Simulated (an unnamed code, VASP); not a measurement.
# WS2 (armchair WS2 ribbon N=9 bare edges): VASP beside the unnamed code, part 2 of 3

One calculation is typed for both programs; each brings its own data sets. How far apart do they land? Of the first pair: The structure shown is the start of the unnamed-code relaxation below; VASP solves that cell, so the two are compared at the walk's first step.

VASP 6.6.1 and the unnamed code.

So far: Starting point; the unnamed code: relaxation, PBE.

### 3. VASP: single point, PBE, start cell, pair 1

Level of this step: PBE, zero-moment start; plane waves and PAW (W, S) (VASP).

The same cell, functional, mesh and smearing now go to VASP, with its own data sets.

Lines of VASP's logs that name or quote its potential files are left out.

File INCAR:

```
SYSTEM = WS2
PREC = Accurate
ENCUT = 520
EDIFF = 1E-06
NELM = 200
ISMEAR = -1
SIGMA = 0.05
LREAL = .FALSE.
ALGO = Normal
GGA = PE
NBANDS = 100
ISPIN = 2
MAGMOM = 0 -0 0 -0 0 0 -0 -0 0 -0 -0 -0 -0 -0 -0 -0 -0 -0 -0 0 0 -0 -0 -0 -0 0 0
LASPH = .TRUE.
LMAXMIX = 4
LORBIT = 11
LWAVE = .FALSE.
LCHARG = .FALSE.
ISIF = 2
GGA_COMPAT = .FALSE.
KPAR = 4
```

File POSCAR:

```
WS2
1.0
   19.7200000000      0.0000000000      0.0000000000
    0.0000000000     10.1400000000      0.0000000000
    0.0000000000      0.0000000000      5.5919894022
W S
9 18
Direct
    0.1901026369      0.5000000000      0.0313777419
    0.3377655680      0.5000000000      0.9921338545
    0.5000000000      0.5000000000      0.0012593014
    0.6622344320      0.5000000000      0.9921338545
    0.8098973631      0.5000000000      0.0313777419
    0.2521625761      0.5000000000      0.5109251457
    0.4194571501      0.5000000000      0.5004201186
    0.5805428499      0.5000000000      0.5004201186
    0.7478374239      0.5000000000      0.5109251457
    0.1714170892      0.6567846154      0.3229253259
    0.1714170892      0.3432153846      0.3229253259
    0.3362300203      0.6512177515      0.3342713774
    0.3362300203      0.3487822485      0.3342713774
    0.5000000000      0.6558639053      0.3340879007
    0.5000000000      0.3441360947      0.3340879007
    0.6637699797      0.6512177515      0.3342713774
    0.6637699797      0.3487822485      0.3342713774
    0.8285829108      0.6567846154      0.3229253259
    0.8285829108      0.3432153846      0.3229253259
    0.2587572008      0.6614617357      0.8243708399
    0.2587572008      0.3385382643      0.8243708399
    0.4194165314      0.6553944773      0.8336453567
    0.4194165314      0.3446055227      0.8336453567
    0.5805834686      0.6553944773      0.8336453567
    0.5805834686      0.3446055227      0.8336453567
    0.7412427992      0.6614617357      0.8243708399
    0.7412427992      0.3385382643      0.8243708399
```

File KPOINTS:

```
Automatic mesh
0
Gamma
1 1 11
0 0 0
```

The projector-augmented-wave data sets are W and S (PBE family, release 64).

Launch:

```
$ mpirun -np 4 vasp_std
```

Numbers of over 12 decimals in the logs are rounded to 6 here.

The program printed:

```text
[banner, memory and clock lines left out]
running    4 mpi-ranks, on    1 nodes
 distrk:  each k-point on    1 cores,    4 groups
 distr:  one band on    1 cores,    1 groups

 POSCAR found type information on POSCAR W S
 POSCAR found :  2 types and      27 ions
|                                                                             |
|               ----> ADVICE to this user running VASP <----                  |
|                                                                             |
|     You have a (more or less) 'large supercell' and for larger cells it     |
|     might be more efficient to use real-space projection operators.         |
|     Therefore, try LREAL= Auto in the INCAR file.                           |
|     Mind: For very accurate calculation, you might also keep the            |
|     reciprocal projection scheme (i.e. LREAL=.FALSE.).                      |
|                                                                             |

 LDA part: xc-table for (Slater+PW92), standard interpolation
 POSCAR, INCAR and KPOINTS ok, starting setup
 FFT: planning ... GRIDC
 FFT: planning ... GRID_SOFT
 FFT: planning ... GRID
 WAVECAR not read
 entering main loop
       N       E                     dE             d eps       ncg     rms          rms(c)
DAV:   1     0.113154116716E+04    0.11315E+04   -0.61228E+04  2400   0.129E+03
DAV:   2    -0.583084565896E+02   -0.11898E+04   -0.11499E+04  3448   0.257E+02
DAV:   3    -0.214945414459E+03   -0.15664E+03   -0.15485E+03  2784   0.100E+02
DAV:   4    -0.221236599377E+03   -0.62912E+01   -0.62552E+01  3344   0.212E+01
DAV:   5    -0.221434055726E+03   -0.19746E+00   -0.19708E+00  3608   0.365E+00    0.761E+01
DAV:   6    -0.207488988413E+03    0.13945E+02   -0.79379E+01  3392   0.205E+01    0.355E+01
DAV:   7    -0.207278932189E+03    0.21006E+00   -0.31465E+01  3424   0.169E+01    0.204E+01
DAV:   8    -0.205295908677E+03    0.19830E+01   -0.10223E+01  3624   0.854E+00    0.668E+00
DAV:   9    -0.204950439120E+03    0.34547E+00   -0.33696E+00  3680   0.518E+00    0.275E+00
DAV:  10    -0.204903049063E+03    0.47390E-01   -0.27404E-01  3200   0.161E+00    0.117E+00
DAV:  11    -0.204895969456E+03    0.70796E-02   -0.80777E-02  3592   0.708E-01    0.105E+00
DAV:  12    -0.204895764935E+03    0.20452E-03   -0.19120E-02  3440   0.405E-01    0.684E-01
DAV:  13    -0.204894550038E+03    0.12149E-02   -0.85927E-03  3424   0.265E-01    0.215E-01
DAV:  14    -0.204894867960E+03   -0.31792E-03   -0.18452E-03  3144   0.131E-01    0.201E-01
[...]
DAV:  19    -0.204896298543E+03   -0.12143E-03   -0.37632E-05  2744   0.163E-02    0.217E-02
DAV:  20    -0.204896338358E+03   -0.39815E-04   -0.10727E-05  3160   0.801E-03    0.104E-02
DAV:  21    -0.204896354775E+03   -0.16417E-04   -0.13880E-06  1936   0.370E-03    0.652E-03
DAV:  22    -0.204896363681E+03   -0.89062E-05   -0.60398E-07  1792   0.220E-03    0.393E-03
DAV:  23    -0.204896370472E+03   -0.67906E-05   -0.38362E-07  1824   0.146E-03    0.257E-03
DAV:  24    -0.204896379558E+03   -0.90868E-05   -0.81450E-07  1984   0.169E-03    0.218E-03
DAV:  25    -0.204896382398E+03   -0.28395E-05   -0.24210E-07  1792   0.101E-03    0.182E-03
DAV:  26    -0.204896383257E+03   -0.85864E-06   -0.88531E-08  1632   0.679E-04
   1 F= -.20489638E+03 E0= -.20489296E+03  d E =-.684940E-02  mag=     0.0000
```

OUTCAR, selected parts (step 3):

```text
ion  position               nearest neighbor table
   1  0.190  0.500  0.031-  10 2.31  11 2.31  20 2.42  21 2.42   2 2.92   6 2.95   6 3.16
   2  0.338  0.500  0.992-  22 2.42  23 2.42  20 2.45  21 2.45  12 2.45  13 2.45   1 2.92   6 3.18
                             7 3.19   3 3.20   7 3.27   6 3.36
   3  0.500  0.500  0.001-  22 2.43  23 2.43  24 2.43  25 2.43  14 2.44  15 2.44   2 3.20   4 3.20
                             7 3.21   8 3.21   7 3.22   8 3.22
   4  0.662  0.500  0.992-  24 2.42  25 2.42  26 2.45  27 2.45  16 2.45  17 2.45   5 2.92   9 3.18
                             8 3.19   3 3.20   8 3.27   9 3.36
   5  0.810  0.500  0.031-  18 2.31  19 2.31  26 2.42  27 2.42   4 2.92   9 2.95   9 3.16
   6  0.252  0.500  0.511-  20 2.40  21 2.40  12 2.46  13 2.46  10 2.48  11 2.48   1 2.95   1 3.16
                             2 3.18   7 3.30   2 3.36
   7  0.419  0.500  0.500-  14 2.43  15 2.43  12 2.43  13 2.43  22 2.44  23 2.44   8 3.18   2 3.19
                             3 3.21   3 3.22   2 3.27   6 3.30
   8  0.581  0.500  0.500-  14 2.43  15 2.43  16 2.43  17 2.43  24 2.44  25 2.44   7 3.18   4 3.19
                             3 3.21   3 3.22   4 3.27   9 3.30
   9  0.748  0.500  0.511-  26 2.40  27 2.40  16 2.46  17 2.46  18 2.48  19 2.48   5 2.95   5 3.16
                             4 3.18   8 3.30   4 3.36
  10  0.171  0.657  0.323-   1 2.31   6 2.48
  11  0.171  0.343  0.323-   1 2.31   6 2.48
  12  0.336  0.651  0.334-   7 2.43   2 2.45   6 2.46
  13  0.336  0.349  0.334-   7 2.43   2 2.45   6 2.46
  14  0.500  0.656  0.334-   7 2.43   8 2.43   3 2.44
  15  0.500  0.344  0.334-   7 2.43   8 2.43   3 2.44
  16  0.664  0.651  0.334-   8 2.43   4 2.45   9 2.46
  17  0.664  0.349  0.334-   8 2.43   4 2.45   9 2.46
  18  0.829  0.657  0.323-   5 2.31   9 2.48
  19  0.829  0.343  0.323-   5 2.31   9 2.48
  20  0.259  0.661  0.824-   6 2.40   1 2.42   2 2.45
  21  0.259  0.339  0.824-   6 2.40   1 2.42   2 2.45
  22  0.419  0.655  0.834-   2 2.42   3 2.43   7 2.44
  23  0.419  0.345  0.834-   2 2.42   3 2.43   7 2.44
  24  0.581  0.655  0.834-   4 2.42   3 2.43   8 2.44
  25  0.581  0.345  0.834-   4 2.42   3 2.43   8 2.44
  26  0.741  0.661  0.824-   9 2.40   5 2.42   4 2.45
  27  0.741  0.339  0.824-   9 2.40   5 2.42   4 2.45

  LATTYP: Found a simple orthorhombic cell.
 ALAT       =     5.5919894022
 B/A-ratio  =     1.8133081576
 C/A-ratio  =     3.5264730638

 Subroutine GETGRP returns: Found  4 space group operations
 (whereof  4 operations were pure point group operations)

The static configuration has the point symmetry C_2v.

 Found      6 irreducible k-points:

   k-points           NKPTS =      6   k-points in BZ     NKDIM =      6   number of bands    NBANDS=    100

   dimension x,y,z NGX =   150 NGY =   80 NGZ =   42
   dimension x,y,z NGXF=   300 NGYF=  160 NGZF=   84

   ENCUT  =  520.0 eV  38.22 Ry    6.18 a.u.  36.67 18.85 10.40*2*pi/ulx,y,z

   NELECT =     162.0000    total number of electrons

 k-points in reciprocal lattice and weights: Automatic mesh
   0.00000000  0.00000000  0.00000000       0.091
   0.00000000  0.00000000  0.09090909       0.182
   0.00000000  0.00000000  0.18181818       0.182
   0.00000000  0.00000000  0.27272727       0.182
   0.00000000  0.00000000  0.36363636       0.182
   0.00000000  0.00000000  0.45454545       0.182

 average (electrostatic) potential at core
       1 -46.7535       2 -46.6314       3 -46.5483       4 -46.6314       5 -46.7535
       6 -46.5657       7 -46.5710       8 -46.5710       9 -46.5657      10 -91.5347
      11 -91.5347      12 -92.1092      13 -92.1092      14 -92.1965      15 -92.1965
      16 -92.1092      17 -92.1092      18 -91.5347      19 -91.5347      20 -92.2415
      21 -92.2415      22 -92.2174      23 -92.2174      24 -92.2174      25 -92.2174
      26 -92.2415      27 -92.2415

 E-fermi :  -0.2678

 spin component 1
 k-point     1 :       0.0000    0.0000    0.0000
  band No.  band energies     occupation
    ...
     77      -1.0752      1.00000
     78      -1.0570      1.00000
     79      -0.8712      0.99999
     80      -0.6668      0.99966
     81      -0.4711      0.98312
     82      -0.0790      0.02237
     83      -0.0162      0.00647
     84       0.1382      0.00030
     85       0.1406      0.00028
     86       0.9866      0.00000
    ...

 k-point     2 :       0.0000    0.0000    0.0909
  band No.  band energies     occupation
    ...
     77      -1.0718      1.00000
     78      -1.0434      1.00000
     79      -0.8914      1.00000
     80      -0.6569      0.99958
     81      -0.4863      0.98750
     82      -0.0375      0.00988
     83       0.0209      0.00309
     84       0.1379      0.00030
     85       0.1401      0.00029
     86       1.0030      0.00000
    ...

 k-point     3 :       0.0000    0.0000    0.1818
  band No.  band energies     occupation
    ...
     77      -1.0566      1.00000
     78      -1.0140      1.00000
     79      -0.9585      1.00000
[...]
83       0.1452      0.00026
     84       0.2829      0.00002
     85       0.3231      0.00001
     86       0.8067      0.00000
    ...

 k-point     5 :       0.0000    0.0000    0.3636
  band No.  band energies     occupation
    ...
     77      -1.2456      1.00000
     78      -0.9982      1.00000
     79      -0.9773      1.00000
     80      -0.6459      0.99948
     81      -0.6156      0.99905
     82       0.1334      0.00033
     83       0.1423      0.00027
     84       0.4462      0.00000
     85       0.4715      0.00000
     86       0.6795      0.00000
    ...

 k-point     6 :       0.0000    0.0000    0.4545
  band No.  band energies     occupation
    ...
     77      -1.3993      1.00000
     78      -0.9767      1.00000
     79      -0.9737      1.00000
     80      -0.6499      0.99952
     81      -0.6274      0.99925
     82       0.1347      0.00032
     83       0.1380      0.00030
     84       0.5006      0.00000
     85       0.5143      0.00000
     86       0.6242      0.00000
    ...

 spin component 2
 k-point     1 :       0.0000    0.0000    0.0000
  band No.  band energies     occupation
    ...
     77      -1.0752      1.00000
     78      -1.0570      1.00000
     79      -0.8712      0.99999
     80      -0.6668      0.99966
     81      -0.4711      0.98312
     82      -0.0790      0.02237
     83      -0.0162      0.00647
     84       0.1382      0.00030
     85       0.1406      0.00028
     86       0.9866      0.00000
    ...

  Total       -7.2114191     -8.1186234    -18.0952334      0.0000000      0.0000000      0.0000000
  in kB      -10.3328497    -11.6327333    -25.9276746      0.0000000      0.0000000      0.0000000
  external PRESSURE =     -15.9644192 kB  Pullay stress =       0.0000000 kB

  energy-cutoff  :      520.00
  volume of cell :     1118.18
      direct lattice vectors                 reciprocal lattice vectors
    19.720000000  0.000000000  0.000000000     0.050709939  0.000000000  0.000000000
     0.000000000 10.140000000  0.000000000     0.000000000  0.098619329  0.000000000
     0.000000000  0.000000000  5.591989402     0.000000000  0.000000000  0.178827234

 POSITION                                       TOTAL-FORCE (eV/Angst)
 -----------------------------------------------------------------------------------
      3.74882      5.07000      0.17546         0.295005      0.000000      0.466882
      6.66074      5.07000      5.54800        -0.044499      0.000000      0.103749
      9.86000      5.07000      0.00704        -0.000000      0.000000      0.140824
     13.05926      5.07000      5.54800         0.044499      0.000000      0.103749
     15.97118      5.07000      0.17546        -0.295005      0.000000      0.466882
      4.97265      5.07000      2.85709        -0.015972      0.000000      0.071303
      8.27169      5.07000      2.79834         0.008281      0.000000      0.124587
     11.44831      5.07000      2.79834        -0.008281      0.000000      0.124587
     14.74735      5.07000      2.85709         0.015972      0.000000      0.071303
      3.38034      6.65980      1.80580         0.199638     -0.311604     -0.201079
      3.38034      3.48020      1.80580         0.199638      0.311604     -0.201079
      6.63046      6.60335      1.86924        -0.016184     -0.273375     -0.064378
      6.63046      3.53665      1.86924        -0.016184      0.273375     -0.064378
      9.86000      6.65046      1.86822        -0.000000     -0.279360     -0.056552
      9.86000      3.48954      1.86822        -0.000000      0.279360     -0.056552
     13.08954      6.60335      1.86924         0.016184     -0.273375     -0.064378
     13.08954      3.53665      1.86924         0.016184      0.273375     -0.064378
     16.33966      6.65980      1.80580        -0.199638     -0.311604     -0.201079
     16.33966      3.48020      1.80580        -0.199638      0.311604     -0.201079
      5.10269      6.70722      4.60987        -0.064654     -0.292344     -0.060204
      5.10269      3.43278      4.60987        -0.064654      0.292344     -0.060204
      8.27089      6.64570      4.66174         0.010532     -0.277809     -0.064528
      8.27089      3.49430      4.66174         0.010532      0.277809     -0.064528
     11.44911      6.64570      4.66174        -0.010532     -0.277809     -0.064528
     11.44911      3.49430      4.66174        -0.010532      0.277809     -0.064528
     14.61731      6.70722      4.60987         0.064654     -0.292344     -0.060204
     14.61731      3.43278      4.60987         0.064654      0.292344     -0.060204
 -----------------------------------------------------------------------------------
    total drift:                                0.000000      0.000000      0.003683

  FREE ENERGIE OF THE ION-ELECTRON SYSTEM (eV)
  ---------------------------------------------------
  free  energy   TOTEN  =      -204.8963832567 eV

  energy  without entropy=     -204.8895338604  energy(sigma->0) =     -204.89295856

 total charge
# of ion       s       p       d       tot
------------------------------------------
    1        0.585   0.583   4.072   5.241
    2        0.554   0.678   4.163   5.395
    3        0.554   0.679   4.177   5.410
    4        0.554   0.678   4.163   5.395
    5        0.585   0.583   4.072   5.241
    6        0.547   0.650   4.110   5.307
    7        0.551   0.674   4.165   5.390
    8        0.551   0.674   4.165   5.390
    9        0.547   0.650   4.110   5.307
   10        1.356   2.338   0.000   3.694
   11        1.356   2.338   0.000   3.694
   12        1.359   2.341   0.000   3.700
   13        1.359   2.341   0.000   3.700
   14        1.358   2.346   0.000   3.705
   15        1.358   2.346   0.000   3.705
   16        1.359   2.341   0.000   3.700
   17        1.359   2.341   0.000   3.700
   18        1.356   2.338   0.000   3.694
   19        1.356   2.338   0.000   3.694
   20        1.360   2.344   0.000   3.704
   21        1.360   2.344   0.000   3.704
   22        1.359   2.347   0.000   3.706
   23        1.359   2.347   0.000   3.706
   24        1.359   2.347   0.000   3.706
   25        1.359   2.347   0.000   3.706
   26        1.360   2.344   0.000   3.704
   27        1.360   2.344   0.000   3.704
--------------------------------------------------
tot         29.481  48.021  37.197 114.699

 magnetization (x)
# of ion       s       p       d       tot
------------------------------------------
    1        0.000  -0.000  -0.000  -0.000
    2       -0.000  -0.000   0.000   0.000
    3       -0.000  -0.000  -0.000  -0.000
    4       -0.000  -0.000   0.000   0.000
    5        0.000  -0.000  -0.000  -0.000
    6       -0.000  -0.000   0.000   0.000
    7        0.000   0.000  -0.000  -0.000
    8        0.000   0.000  -0.000  -0.000
    9       -0.000  -0.000   0.000   0.000
   10       -0.000  -0.000   0.000  -0.000
   11       -0.000  -0.000   0.000  -0.000
   12        0.000   0.000   0.000   0.000
   13        0.000   0.000   0.000   0.000
   14        0.000   0.000   0.000   0.000
   15        0.000   0.000   0.000   0.000
   16        0.000   0.000   0.000   0.000
   17        0.000   0.000   0.000   0.000
   18       -0.000  -0.000   0.000  -0.000
   19       -0.000  -0.000   0.000  -0.000
   20        0.000   0.000   0.000   0.000
   21        0.000   0.000   0.000   0.000
   22        0.000   0.000   0.000   0.000
   23        0.000   0.000   0.000   0.000
   24        0.000   0.000   0.000   0.000
   25        0.000   0.000   0.000   0.000
   26        0.000   0.000   0.000   0.000
   27        0.000   0.000   0.000   0.000
--------------------------------------------------
tot          0.000   0.000  -0.000  -0.000

[... 2 further parts left out ...]
```

This run allows spin, but its moments start at zero, where symmetry between the spins tends to hold them, although W can carry a moment. The data set W keeps the semicore shell frozen, which is cheaper and a little less accurate.

### 4. Comparison

Known differences besides the potentials themselves: the data sets hold 234 valence electrons in the unnamed code (on its default PAW (the set named soft_2) files) and 162 in VASP; the cutoff is 420 eV in the unnamed code and 520 eV in VASP. Total energies have different zeros and are not compared.

Forces on 8 of the 27 atoms, those with the largest forces and the largest differences (eV/Å; atoms numbered as in POSCAR):

```tsv
atom	unnamed code x, y, z	VASP x, y, z
W1	0.196, 0.000, 0.441	0.295, 0.000, 0.467
W5	-0.196, 0.000, 0.441	-0.295, 0.000, 0.467
S10	0.170, -0.270, -0.193	0.200, -0.312, -0.201
S11	0.170, 0.270, -0.193	0.200, 0.312, -0.201
S13	-0.008, 0.200, -0.062	-0.016, 0.273, -0.064
S18	-0.170, -0.270, -0.193	-0.200, -0.312, -0.201
S19	-0.170, 0.270, -0.193	-0.200, 0.312, -0.201
S21	-0.069, 0.233, -0.062	-0.065, 0.292, -0.060
```

The forces differ by 35 meV/Å r.m.s., which is 19.5 % of the r.m.s. force of 0.179 eV/Å (both taken over all components). Moments aren't recorded for both runs of this pair, so they may hold unlike magnetic states.

### 5. The unnamed code: relaxation, PBE

This run makes the geometry at which the two programs are then compared.

The structure compared here is the end of the unnamed-code relaxation.

This is the run of step 2 again, met here at its other cell.

[end of part 2 of 3]

[Lines on the potential files, build, host, timing and source positions are cut from VASP's logs without a mark.]

[Logs are printed without paths, hosts, clocks, repeated set-up lines and the standing remarks that a program may print on its own settings, such as how far it seeks lower states.]

[Hosts, paths, dates, database ids (printed as entryN), source tags and the programs' standing remarks are cut or masked in the printed files.]

[VASP runs that did not converge can be left out without a line of their own.]
